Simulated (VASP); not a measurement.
All values below come from PBEsol GGA, VASP's PBE PAW potentials (set 64) (plane waves; VASP 6.6.1).

VASP input:

File KPOINTS:
```
Automatic mesh
0
Gamma
5 5 5
0 0 0
```

INCAR:
```
LORBIT  =  11   ! lm-projected
NELM  =  100
ISMEAR  =  0
LREAL  =  .False.
PREC  =  Accurate
LCHARG  =  .False.
SYSTEM  =  FeRuO3
EDIFF  =  1E-6   ! SCF stop (eV)
LWAVE  =  .False.
GGA  =  PS
ALGO  =  Normal   ! blocked Davidson
ENCUT  =  400   ! plane-wave cut-off (eV)
SIGMA  =  0.2
ISPIN  =  2   ! spin-polarised
ISIF  =  2   ! forces and stress, cell fixed
LMAXMIX  =  4   ! l cut-off of mixed one-centre charges
LASPH  =  .True.   ! aspherical one-centre terms
MAGMOM  =  4.0 4*0.0
```

### POSCAR
```
FeRuO3
1.0
  3.5666790000   0.0000000000   0.0000000000
  0.0000000000   3.5666790000   0.0000000000
  0.0000000000   0.0000000000   3.5666790000
Fe Ru O
1 1 3
direct
  0.0000000000   0.0000000000   0.0000000000
  0.5000000000   0.5000000000   0.5000000000
  0.0000000000   0.5000000000   0.5000000000
  0.5000000000   0.5000000000   0.0000000000
  0.5000000000   0.0000000000   0.5000000000
```

POTCAR, in this order: Fe Ru_pv O (PBE.64 set). Program: vasp_std.

What VASP printed:

OUTCAR:
```
 ion  position               nearest neighbor table
   1  0.000  0.000  0.000-   3 2.52   4 2.52   5 2.52   3 2.52   5 2.52   3 2.52   4 2.52   3 2.52
                             4 2.52   5 2.52   5 2.52   4 2.52   2 3.09   2 3.09   2 3.09   2 3.09
   2  0.500  0.500  0.500-   3 1.78   4 1.78   5 1.78   4 1.78   5 1.78   3 1.78   1 3.09   1 3.09
                             1 3.09   1 3.09   1 3.09   1 3.09   1 3.09   1 3.09
   3  0.000  0.500  0.500-   2 1.78   2 1.78   1 2.52   1 2.52   1 2.52   1 2.52
   4  0.500  0.500  0.000-   2 1.78   2 1.78   1 2.52   1 2.52   1 2.52   1 2.52
   5  0.500  0.000  0.500-   2 1.78   2 1.78   1 2.52   1 2.52   1 2.52   1 2.52
  LATTYP: Found a simple cubic cell.
 ALAT       =     3.5666790000
 Subroutine PRICEL returns:
 Original cell was already a primitive cell.
 Subroutine GETGRP returns: Found 48 space group operations
The static configuration has the point symmetry O_h .
The dynamic configuration has the point symmetry O_h .
The overall configuration has the point symmetry O_h .
 Subroutine INISYM returns: Found 48 space group operations
 Subroutine IBZKPT returns following result:
 Found     10 irreducible k-points:

 Following reciprocal coordinates:
            Coordinates               Weight
  0.000000  0.000000  0.000000      1.000000
  0.200000  0.000000  0.000000      6.000000
  0.400000  0.000000  0.000000      6.000000
  0.200000  0.200000  0.000000     12.000000
  0.400000  0.200000  0.000000     24.000000
  0.400000  0.400000  0.000000     12.000000
  0.200000  0.200000  0.200000      8.000000
  0.400000  0.200000  0.200000     24.000000
  0.400000  0.400000  0.200000     24.000000
  0.400000  0.400000  0.400000      8.000000
   k-points           NKPTS =     10   k-points in BZ     NKDIM =     10   number of bands    NBANDS=     26
   number of dos      NEDOS =    301   number of ions     NIONS =      5
   total plane-waves  NPLWV =  13824
   dimension x,y,z NGX =    24 NGY =   24 NGZ =   24
   dimension x,y,z NGXF=    48 NGYF=   48 NGZF=   48
   ions per type =               1   1   3
   PREC   = accura    normal or accurate (medium, high low for compatibility)
   ISTART =      0    job   : 0-new  1-cont  2-samecut
   ICHARG =      2    charge: 1-file 2-atom 10-const
   ISPIN  =      2    spin polarized calculation?
   LNONCOLLINEAR =      F non collinear calculations
   LSORBIT =      F    spin-orbit coupling
   INIWAV =      1    electr: 0-lowe 1-rand  2-diag
   ENCUT  =  400.0 eV  29.40 Ry    5.42 a.u.   5.82  5.82  5.82*2*pi/ulx,y,z
   NELM   =    100;   NELMIN=  2; NELMDL= -5     # of ELM steps
   EDIFF  = 0.1E-05   stopping-criterion for ELM
   LREAL  =      F    real-space projection
   NLSPLINE    = F    spline interpolate recip. space projectors
   LMAXMIX     =    4 max onsite mixed and CHGCAR
   VOSKOWN=      0    Vosko Wilk Nusair interpolation
   EDIFFG = 0.1E-04   stopping-criterion for IOM
   NSW    =      0    number of steps for IOM
   NBLOCK =      1;   KBLOCK =      1    inner block; outer block
   IBRION =     -1    ionic relax: 0-MD 1-quasi-New 2-CG
   NFREE  =      0    steps in history (QN), initial steepest desc. (CG)
   ISIF   =      2    stress and relaxation
   ISYM   =      2    0-nonsym 1-usesym 2-fastsym
   TEIN   =    0.0    initial temperature
   TEBEG  =    0.0;   TEEND  =   0.0 temperature during run
   SMASS  =  -3.00    Nose mass-parameter (am)
   PSTRESS=    0.0 pullay stress
   NELECT =      40.0000    total number of electrons
   EFERMI =   0.00;   METHOD = LEGACY
   ISMEAR =     0;   SIGMA  =   0.20  broadening in eV -4-tet -1-fermi 0-gaus
   IALGO  =     38    algorithm
   LDIAG  =      T    sub-space diagonalisation (order eigenvalues)
   IMIX   =      4    mixing-type and parameters
     AMIX     =   0.40;   BMIX     =  1.00
     AMIX_MAG =   1.60;   BMIX_MAG =  1.00
     AMIN     =   0.10
   GGA     = PS    functional components
   VOSKOWN =     0    Vosko Wilk Nusair interpolation
   LHFCALC =     F    Hartree Fock is set to
...
```

### OSZICAR
```
       N       E                     dE             d eps       ncg     rms          rms(c)
DAV:   1     0.371974687813E+03    0.37197E+03   -0.19442E+04  1088   0.146E+03
DAV:   2    -0.132659518594E+02   -0.38524E+03   -0.37001E+03  1184   0.426E+02
DAV:   3    -0.427320095974E+02   -0.29466E+02   -0.28404E+02  1172   0.130E+02
DAV:   4    -0.436249959882E+02   -0.89299E+00   -0.88764E+00  1186   0.224E+01
DAV:   5    -0.436552768281E+02   -0.30281E-01   -0.30271E-01  1374   0.405E+00    0.760E+01
DAV:   6    -0.549097475213E+02   -0.11254E+02   -0.15421E+02  1310   0.960E+01    0.644E+01
DAV:   7    -0.386710943247E+02    0.16239E+02   -0.80357E+01  1186   0.153E+02    0.482E+01
DAV:   8    -0.351244647385E+02    0.35466E+01   -0.38327E+01  1370   0.362E+01    0.154E+01
DAV:   9    -0.357471318305E+02   -0.62267E+00   -0.18149E+01  1400   0.213E+01    0.185E+01
DAV:  10    -0.349054947097E+02    0.84164E+00   -0.32335E+00  1346   0.155E+01    0.595E+00
DAV:  11    -0.349983951089E+02   -0.92900E-01   -0.16286E+00  1476   0.772E+00    0.921E+00
DAV:  12    -0.349343774031E+02    0.64018E-01   -0.75046E-02  1414   0.203E+00    0.679E+00
DAV:  13    -0.349136495398E+02    0.20728E-01   -0.25149E-03  1238   0.420E-01    0.672E+00
DAV:  14    -0.349093792379E+02    0.42703E-02   -0.40641E-01  1350   0.343E+00    0.234E+00
DAV:  15    -0.349185672598E+02   -0.91880E-02   -0.64069E-03  1192   0.876E-01    0.262E+00
DAV:  16    -0.349002697953E+02    0.18297E-01   -0.13648E-01  1394   0.217E+00    0.721E-01
DAV:  17    -0.349079864332E+02   -0.77166E-02   -0.49619E-03  1254   0.629E-01    0.451E-01
DAV:  18    -0.349092876806E+02   -0.13012E-02   -0.28366E-03  1356   0.407E-01    0.245E-01
DAV:  19    -0.349092609565E+02    0.26724E-04   -0.91948E-04  1346   0.264E-01    0.113E-01
DAV:  20    -0.349095902906E+02   -0.32933E-03   -0.12013E-04  1208   0.102E-01    0.151E-01
DAV:  21    -0.349095831961E+02    0.70945E-05   -0.92699E-05  1308   0.713E-02    0.580E-02
DAV:  22    -0.349095870494E+02   -0.38533E-05   -0.28839E-05  1330   0.392E-02    0.254E-02
DAV:  23    -0.349095874675E+02   -0.41808E-06   -0.50326E-06   820   0.179E-02
   1 F= -.34909587E+02 E0= -.34865133E+02  d E =-.889090E-01  mag=     2.6148
```

### OUTCAR
```
------------------------ aborting loop because EDIFF is reached ----------------------------------------
  FORCE on cell =-STRESS in cart. coord.  units (eV):
  Direction    XX          YY          ZZ          XY          YZ          ZX
  --------------------------------------------------------------------------------------
  Total       15.9238625     15.9238625     15.9238625      0.0000000      0.0000000     -0.0000000
  in kB      562.2985024    562.2985024    562.2985024      0.0000000      0.0000000     -0.0000000
  external PRESSURE =     562.2985024 kB  Pullay stress =       0.0000000 kB
  volume of cell :       45.37
      direct lattice vectors                 reciprocal lattice vectors
     3.566679000  0.000000000  0.000000000     0.280372862  0.000000000  0.000000000
     0.000000000  3.566679000  0.000000000     0.000000000  0.280372862  0.000000000
     0.000000000  0.000000000  3.566679000     0.000000000  0.000000000  0.280372862
 POSITION                                       TOTAL-FORCE (eV/Angst)
 -----------------------------------------------------------------------------------
      0.00000      0.00000      0.00000         0.000000      0.000000      0.000000
      1.78334      1.78334      1.78334         0.000000      0.000000      0.000000
      0.00000      1.78334      1.78334         0.000000      0.000000      0.000000
      1.78334      1.78334      0.00000         0.000000      0.000000      0.000000
      1.78334      0.00000      1.78334         0.000000      0.000000      0.000000
 -----------------------------------------------------------------------------------
    total drift:                                0.000000     -0.000000     -0.000000
  FREE ENERGIE OF THE ION-ELECTRON SYSTEM (eV)
  ---------------------------------------------------
  free  energy   TOTEN  =       -34.9095874675 eV

  energy  without entropy=      -34.8206784973  energy(sigma->0) =      -34.86513298

 total charge

# of ion       s       p       d       tot
------------------------------------------
    1        0.175   0.171   6.201   6.547
    2        0.497   6.698   6.164  13.359
    3        1.600   3.572   0.000   5.172
    4        1.600   3.572   0.000   5.172
    5        1.600   3.572   0.000   5.172
--------------------------------------------------
tot          5.472  17.584  12.365  35.421

 magnetization (x)

# of ion       s       p       d       tot
------------------------------------------
    1        0.019   0.009   3.252   3.280
    2        0.001  -0.003  -0.629  -0.632
    3        0.004  -0.018   0.000  -0.014
    4        0.004  -0.018   0.000  -0.014
    5        0.004  -0.018   0.000  -0.014
--------------------------------------------------
tot          0.031  -0.048   2.623   2.605
```
(Selected blocks of OUTCAR.)

**OUTCAR**
```
 val. band max:        9.0774834650   @ k =   0.4000   0.2000   0.0000

 cond. band min:       9.1835412965   @ k =   0.4000   0.0000   0.0000


 Fermi energy:         9.1742941402

 spin component 1

 k-point     1 :       0.0000    0.0000    0.0000
  band No.  band energies     occupation
      1     -35.9740      1.00000
      2     -35.9740      1.00000
      3     -35.9740      1.00000
      4     -13.1118      1.00000
      5     -11.8892      1.00000
      6     -11.8892      1.00000
      7       2.0610      1.00000
      8       2.0610      1.00000
      9       2.0610      1.00000
     10       4.5355      1.00000
     11       4.5355      1.00000
     12       4.5355      1.00000
     13       4.8466      1.00000
     14       4.8466      1.00000
     15       4.8466      1.00000
     16       5.1490      1.00000
     17       5.1490      1.00000
     18       5.1490      1.00000
     19       5.9214      1.00000
     20       5.9214      1.00000
     21       6.4339      1.00000
     22       6.4339      1.00000
     23       6.4339      1.00000
     24       8.9675      0.92818
     25      10.3363      0.00000
     26      10.3364      0.00000

 k-point     2 :       0.2000    0.0000    0.0000
  band No.  band energies     occupation
      1     -36.0023      1.00000
      2     -35.9725      1.00000
      3     -35.9725      1.00000
      4     -12.8853      1.00000
      5     -11.8671      1.00000
      6     -11.5963      1.00000
      7       0.9461      1.00000
      8       1.8656      1.00000
      9       1.8656      1.00000
     10       3.1092      1.00000
     11       3.1092      1.00000
     12       3.3766      1.00000
     13       3.8457      1.00000
     14       4.9169      1.00000
     15       4.9169      1.00000
     16       4.9904      1.00000
     17       6.0950      1.00000
     18       6.1751      1.00000
     19       6.1752      1.00000
     20       6.2798      1.00000
...
```

At this cut-off the stress carries a Pulay error, which pulls relaxed volumes low. Only Fe was given a starting moment, the same in every cell, and Ru's moment came out opposite to it. Other spin orders were not tried in this run. The result is a metal: the printed valence band maximum and conduction band minimum are only mesh levels on either side of the Fermi energy, not the edges of a gap.

The structure was generated: FeRuO3 was put into an ordered model structure, which need not be its known phase. The cell was not relaxed at this level, and its volume differs by -5.9 % from the start's. The k-mesh is coarse (spacing up to 0.35 per Å, 2π included), so the numbers may not be converged in it.
